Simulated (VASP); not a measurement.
# CrS2Cl (P1) in VASP: single point with r2SCAN

Aim: the single point of CrS2Cl with r2SCAN.

All numbers are computed with VASP 6.6.1; they aren't measurements. Logs are shortened: lines on timing, memory, paths and dates and some standing lists are left out, and cuts for length are marked.

### 1 The structure

The typed cell holds 4 atoms: a = 3.554 Å, b = 3.554 Å, c = 7.607 Å, α = 76.88°, β = 103.04°, γ = 120.05°.

The cell was built by a generator and needn't be a form met in nature.

### 2 Single point, r2SCAN

POSCAR

```
CrS2Cl
1.0
    3.5544470000     -0.0014150000      0.0150310000
   -1.7784490000      3.0764860000     -0.0124330000
   -1.7465900000      1.0142370000      7.3338980000
Cl S Cr
1 2 1
Direct
    0.1555240000      0.8083890000      0.5038130000
    0.4085390000      0.6266190000      0.1824370000
    0.6070000000      0.3517930000      0.8398540000
    0.0001370000      0.9680440000      0.0130800000
```

INCAR.step1

```
SYSTEM = CrS2Cl
ALGO = Normal
EDIFF = 1E-4
ENCUT = 520
GGA = PE
ISMEAR = -5
LASPH = .TRUE.
LCHARG = .FALSE.
LMAXMIX = 4
LREAL = .FALSE.
LWAVE = .TRUE.
NELM = 100
PREC = Accurate
SIGMA = 0.0274
```

INCAR.step2

```
SYSTEM = CrS2Cl
ALGO = Normal
EDIFF = 1E-6
ENCUT = 520
ISIF = 2
ISMEAR = 0
ISTART = 1
LASPH = .TRUE.
LCHARG = .FALSE.
LMAXMIX = 4
LMIXTAU = .TRUE.
LORBIT = 10
LREAL = .FALSE.
LWAVE = .FALSE.
METAGGA = R2SCAN
NELM = 100
PREC = Accurate
SIGMA = 0.0274
```

KPOINTS

```
k-points
0
G
  6 6 3
  0 0 0
```

Potentials or basis: VASP PAW PBE potentials, release 64 (Cl, S, Cr_pv).

Run with:

```sh
$ cat potpaw_PBE.64/Cl/POTCAR potpaw_PBE.64/S/POTCAR potpaw_PBE.64/Cr_pv/POTCAR > POTCAR
$ cp INCAR.step1 INCAR
$ mpirun -np 1 vasp_std > vasp.out
$ cp INCAR.step2 INCAR
$ mpirun -np 1 vasp_std > vasp.out
```

OUTCAR:

```text
SYSTEM = CrS2Cl
   EDIFF = 1E-6
   ENCUT = 520
   ISIF = 2
   ISMEAR = 0
   ISTART = 1
   LASPH = .TRUE.
   LORBIT = 10
   LREAL = .FALSE.
   METAGGA = R2SCAN
   NELM = 100
   PREC = Accurate

 ion  position               nearest neighbor table
   1  0.156  0.808  0.504-
   2  0.409  0.627  0.182-   4 2.33   4 2.35   4 2.52
   3  0.607  0.352  0.840-   4 2.40   4 2.41   4 2.43
   4  0.000  0.968  0.013-   2 2.33   2 2.35   3 2.40   3 2.41   3 2.43   2 2.52

  LATTYP: Found a triclinic cell.
 ALAT       =     3.5535618094
 B/A-ratio  =     0.9993042992
 C/A-ratio  =     2.1406481025
 COS(alpha) =     0.0013313617
 COS(beta)  =     0.2269679485
 COS(gamma) =     0.4993938142

  Lattice vectors:

 A1 = (   1.7784490000,  -3.0764860000,   0.0124330000)
 A2 = (  -1.7759980000,  -3.0750710000,  -0.0025980000)
 A3 = (   1.7465900000,  -1.0142370000,  -7.3338980000)

Analysis of symmetry for initial positions (statically):
=====================================================================
 Subroutine PRICEL returns:
 Original cell was already a primitive cell.

 Routine SETGRP: Setting up the symmetry group for a
 triclinic supercell.

 Subroutine GETGRP returns: Found  1 space group operations
 (whereof  1 operations were pure point group operations)
 out of a pool of  2 trial point group operations.

The static configuration has the point symmetry C_1 .

Analysis of symmetry for dynamics (positions and initial velocities):
=====================================================================
 Subroutine PRICEL returns:
 Original cell was already a primitive cell.

 Routine SETGRP: Setting up the symmetry group for a
 triclinic supercell.

 Subroutine GETGRP returns: Found  1 space group operations
 (whereof  1 operations were pure point group operations)
 out of a pool of  2 trial point group operations.

The dynamic configuration has the point symmetry C_1 .

 Subroutine INISYM returns: Found  1 space group operations
 (whereof  1 operations are pure point group operations),
 and found     1 'primitive' translations

----------------------------------------------------------------------------------------

                                     Primitive cell

  volume of cell :      80.2777

  direct lattice vectors                    reciprocal lattice vectors
     3.554447000 -0.001415000  0.015031000     0.281214468  0.162743607  0.044465547
    -1.778449000  3.076486000 -0.012433000     0.000319173  0.325049320 -0.044876488
    -1.746590000  1.014237000  7.333898000    -0.000575815  0.000217502  0.136185926

  length of vectors
     3.554479063  3.553561809  7.606925344     0.327939390  0.328132689  0.136187317

  position of ions in fractional coordinates (direct lattice)
     0.155524000  0.808389000  0.503813000
     0.408539000  0.626619000  0.182437000
     0.607000000  0.351793000  0.839854000
     0.000137000  0.968044000  0.013080000

  ion indices of the primitive-cell ions
   primitive index   ion index
                 1           1
                 2           2
                 3           3
                 4           4

----------------------------------------------------------------------------------------

 KPOINTS: k-points

Automatic generation of k-mesh.
 Grid dimensions read from file:
 generate k-points for:    6    6    3

 Generating k-lattice:

  Cartesian coordinates                     Fractional coordinates (reciprocal lattice)
     0.046869078  0.027123935  0.007410925     0.166666667  0.000000000  0.000000000
     0.000053195  0.054174887 -0.007479415    -0.000000000  0.166666667 -0.000000000
    -0.000191938  0.000072501  0.045395309     0.000000000  0.000000000  0.333333333

  Length of vectors
     0.054656565  0.054688782  0.045395772

  Shift w.r.t. Gamma in fractional coordinates (k-lattice)
     0.000000000  0.000000000  0.000000000

 Subroutine IBZKPT returns following result:
 ===========================================

 Found     56 irreducible k-points:

 Following reciprocal coordinates:
            Coordinates               Weight
  0.000000  0.000000  0.000000      1.000000
  0.166667 -0.000000 -0.000000      2.000000
  0.333333 -0.000000  0.000000      2.000000
  0.500000 -0.000000  0.000000      1.000000
  0.000000  0.166667 -0.000000      2.000000
  0.166667  0.166667 -0.000000      2.000000
[... 16 lines left out ...]
  0.333333 -0.000000  0.333333      2.000000
  0.500000  0.000000  0.333333      2.000000
 [... further k-points ...]
   k-points           NKPTS =     56   k-points in BZ     NKDIM =     56   number of bands    NBANDS=     19
   number of dos      NEDOS =    301   number of ions     NIONS =      4
   total plane-waves  NPLWV =  47040
   dimension x,y,z NGX =    28 NGY =   28 NGZ =   60
   dimension x,y,z NGXF=    56 NGYF=   56 NGZF=  120
   ions per type =               1   2   1
   NGX,Y,Z   is equivalent  to a cutoff of  13.10, 13.10, 13.11 a.u.
   NGXF,Y,Z  is equivalent  to a cutoff of  26.19, 26.20, 26.23 a.u.
 SYSTEM =  CrS2Cl
   PREC   = accura    normal or accurate (medium, high low for compatibility)
   ISTART =      1    job   : 0-new  1-cont  2-samecut
   ICHARG =      0    charge: 1-file 2-atom 10-const
   ISPIN  =      1    spin polarized calculation?
   LNONCOLLINEAR =      F non collinear calculations
   LSORBIT =      F    spin-orbit coupling
   LASPH  =      T    aspherical Exc in radial PAW
   ENCUT  =  520.0 eV  38.22 Ry    6.18 a.u.   6.61  6.61 14.14*2*pi/ulx,y,z
   NELM   =    100;   NELMIN=  2; NELMDL=  0     # of ELM steps
   EDIFF  = 0.1E-05   stopping-criterion for ELM
   LREAL  =      F    real-space projection
   EDIFFG = 0.1E-04   stopping-criterion for IOM
   NSW    =      0    number of steps for IOM
   IBRION =     -1    ionic relax: 0-MD 1-quasi-New 2-CG
   NFREE  =      0    steps in history (QN), initial steepest desc. (CG)
   ISIF   =      2    stress and relaxation
   ISYM   =      2    0-nonsym 1-usesym 2-fastsym
   POTIM  = 0.5000    time-step for ionic-motion
   TEBEG  =    0.0;   TEEND  =   0.0 temperature during run
   PSTRESS=    0.0 pullay stress
   NELECT =      31.0000    total number of electrons
   NUPDOWN=      -1.0000    fix difference up-down
   EMIN   =  10.00;   EMAX   =-10.00  energy-range for DOS
   EFERMI =   0.00;   METHOD = LEGACY
   ISMEAR =     0;   SIGMA  =   0.03  broadening in eV -4-tet -1-fermi 0-gaus
   EFERMI_NEDOS =   21; number of points for ismear=-14 and -15
   IALGO  =     38    algorithm
   IMIX   =      4    mixing-type and parameters
     AMIX     =   0.40;   BMIX     =  1.00
     AMIX_MAG =   1.60;   BMIX_MAG =  1.00
  volume/ion in A,a.u.               =      20.07       135.44
  Fermi-wavevector in a.u.,A,eV,Ry     =   1.192149  2.252835 19.336855  1.421219
  Thomas-Fermi vector in A             =   2.328194
   LORBIT       =     10    0 simple, 1 ext, 2 COOP (PROOUT), +10 PAW based schemes
   METAGGA = R2SCAN    functional components
   LHFCALC =     F    Hartree Fock is set to
   AEXX    =    0.0000 exact exchange contribution
   IVDW    =     0    specifies the selected vdW correction
   LEPSILON=     F    determine dielectric tensor
   LRPA    =     F    only Hartree local field effects (RPA)
 non-spin polarized calculation
 Gauss-broadening in eV      SIGMA  =   0.03
  energy-cutoff  :      520.00
  volume of cell :       80.28
 maximum number of plane-waves:      2189
 NGX is ok and might be reduce to    28
   NGX = 13   NGY = 13   NGZ = 29

 number of electron      30.9999999 magnetization

 Free energy of the ion-electron system (eV)
  ---------------------------------------------------
  ext. energy  EPLUGINS =         0.00000000
  ---------------------------------------------------
  free energy    TOTEN  =       -36.96766637 eV

  energy without entropy =      -36.96447670  energy(sigma->0) =      -36.96607154

 E-fermi :   3.2815     XC(G=0): -10.3641

 val. band max:        3.2807485120   @ k =   0.5000   0.1667   0.3333
 cond. band min:       3.2848555951   @ k =  -0.0000   0.0000   0.3333
 fundamental gap:      0.0041070831
 Fermi energy:         3.2815141371

 k-point     1 :       0.0000    0.0000    0.0000
  band No.  band energies     occupation
      1     -41.9259      2.00000
      2     -41.8721      2.00000
      3     -41.7994      2.00000
      4     -11.4948      2.00000
      5     -10.3539      2.00000
      6      -9.4587      2.00000
[... 11 lines left out ...]
     18       4.3079      0.00000
     19       5.8997      0.00000

 k-point     2 :       0.1667   -0.0000   -0.0000
  band No.  band energies     occupation
      1     -41.9311      2.00000
      2     -41.8747      2.00000
      3     -41.7985      2.00000
      4     -11.2383      2.00000
      5     -10.2378      2.00000
      6      -9.3917      2.00000
[... 11 lines left out ...]
     18       4.1042      0.00000
     19       5.6506      0.00000

 k-point     3 :       0.3333   -0.0000    0.0000
  band No.  band energies     occupation
      1     -41.9419      2.00000
      2     -41.8795      2.00000
      3     -41.7967      2.00000
      4     -10.6493      2.00000
      5      -9.9463      2.00000
      6      -9.3106      2.00000
[... 11 lines left out ...]
     18       3.9104      0.00000
     19       5.7413      0.00000

 k-point     4 :       0.5000   -0.0000    0.0000
  band No.  band energies     occupation
      1     -41.9475      2.00000
      2     -41.8817      2.00000
      3     -41.7958      2.00000
      4     -10.3236      2.00000
      5      -9.6424      2.00000
      6      -9.4056      2.00000
[... 11 lines left out ...]
     18       3.5149      0.00000
     19       5.9365      0.00000

 k-point     5 :       0.0000    0.1667   -0.0000
  band No.  band energies     occupation
      1     -41.9274      2.00000
      2     -41.8778      2.00000
      3     -41.7988      2.00000
      4     -11.2444      2.00000
      5     -10.2392      2.00000
      6      -9.3827      2.00000
[... 11 lines left out ...]
     18       4.1037      0.00000
     19       5.4934      0.00000
[... 334 lines left out ...]
      2     -41.8721      2.00000
      3     -41.7994      2.00000
      4     -11.3207      2.00000
      5     -10.7725      2.00000
      6      -9.1579      2.00000
[... 11 lines left out ...]
     18       4.0648      0.00000
     19       5.9146      0.00000

 k-point    22 :       0.1667    0.0000    0.3333
  band No.  band energies     occupation
      1     -41.9311      2.00000
      2     -41.8747      2.00000
      3     -41.7985      2.00000
      4     -11.0250      2.00000
      5     -10.6763      2.00000
      6      -9.1261      2.00000
[... 11 lines left out ...]
     18       4.2167      0.00000
     19       5.5795      0.00000

 k-point    23 :       0.3333   -0.0000    0.3333
  band No.  band energies     occupation
      1     -41.9419      2.00000
      2     -41.8795      2.00000
      3     -41.7967      2.00000
      4     -10.5284      2.00000
      5     -10.1764      2.00000
      6      -9.1997      2.00000
[... 11 lines left out ...]
     18       3.9484      0.00000
     19       5.7225      0.00000

 k-point    24 :       0.5000    0.0000    0.3333
  band No.  band energies     occupation
      1     -41.9475      2.00000
      2     -41.8817      2.00000
      3     -41.7958      2.00000
      4     -10.3155      2.00000
      5      -9.6697      2.00000
      6      -9.3862      2.00000
[... 11 lines left out ...]
     18       3.5345      0.00000
     19       5.8329      0.00000

 [... further k-points ...]

------------------------ aborting loop because EDIFF is reached ----------------------------------------

  FORCE on cell =-STRESS in cart. coord.  units (eV):
  Direction    XX          YY          ZZ          XY          YZ          ZX
  --------------------------------------------------------------------------------------
  -------------------------------------------------------------------------------------
  Total       -6.1667024     -6.3465963     -2.0386212     -0.0179484     -0.5675548      0.0078278
  in kB     -123.0746956   -126.6650065    -40.6866850     -0.3582138    -11.3272256      0.1562274
  external PRESSURE =     -96.8087957 kB  Pullay stress =       0.0000000 kB

 VOLUME and BASIS-vectors are now :
 -----------------------------------------------------------------------------
  energy-cutoff  :      520.00
  volume of cell :       80.28
      direct lattice vectors                 reciprocal lattice vectors
     3.554447000 -0.001415000  0.015031000     0.281214468  0.162743607  0.044465547
    -1.778449000  3.076486000 -0.012433000     0.000319173  0.325049320 -0.044876488
    -1.746590000  1.014237000  7.333898000    -0.000575815  0.000217502  0.136185926

 POSITION                                       TOTAL-FORCE (eV/Angst)
 -----------------------------------------------------------------------------------
     -1.76483      2.99776      3.68720        -0.005184      0.005634      0.207143
      0.01908      2.11224      1.33632        -0.014351     -0.074326     -0.481237
      0.06502      1.93324      6.16415        -0.027622      0.447830      0.282092
     -1.74398      2.99144      0.08389         0.047158     -0.379138     -0.007998
 -----------------------------------------------------------------------------------
    total drift:                                0.001072     -0.007021      0.004284

  FREE ENERGIE OF THE ION-ELECTRON SYSTEM (eV)
  ---------------------------------------------------
  free  energy   TOTEN  =       -36.9676663750 eV

  energy  without entropy=      -36.9644767045  energy(sigma->0) =      -36.96607154

 total charge

# of ion       s       p       d       tot
------------------------------------------
    1        1.629   3.395   0.000   5.024
    2        1.370   2.248   0.000   3.617
    3        1.367   2.241   0.000   3.608
    4        0.578   6.276   3.997  10.851
--------------------------------------------------
tot          4.944  14.159   3.997  23.100
```

Run time: 5.4 min. Hardware: 1 thread of AMD EPYC 9R45 (Zen 5), shared host; peak memory 0.24 GiB.

What came out:

```
Free energy                                           : -36.9677 eV
Pressure                                              : -9.7 GPa
Largest force                                         : 0.530 eV/Å
Band gap on the k mesh                                : none (metal or under the smearing width)
Valence electrons inside the program's atomic spheres : Cl 5.02; S 3.62, 3.61; Cr 10.85
```

Forces in eV/Å, atoms in the order of the input:
```
Cl  -0.005  0.006  0.207
S   -0.014 -0.074 -0.481
S   -0.028  0.448  0.282
Cr   0.047 -0.379 -0.008
```

Caveat: the PAW data sets were made with another functional, which shifts forces and pressure a little; an odd number of electrons without spin polarisation forces a metal; a magnetic or distorted state may lie lower; the run has no spin polarisation; semilocal functionals often make such compounds metallic where correlation or magnetic order opens a gap, which also shifts bond lengths; tetrahedron occupations give inexact forces and stress in metals. Spin polarisation is off, so any magnetic state and its effect on volume and gap are missing.
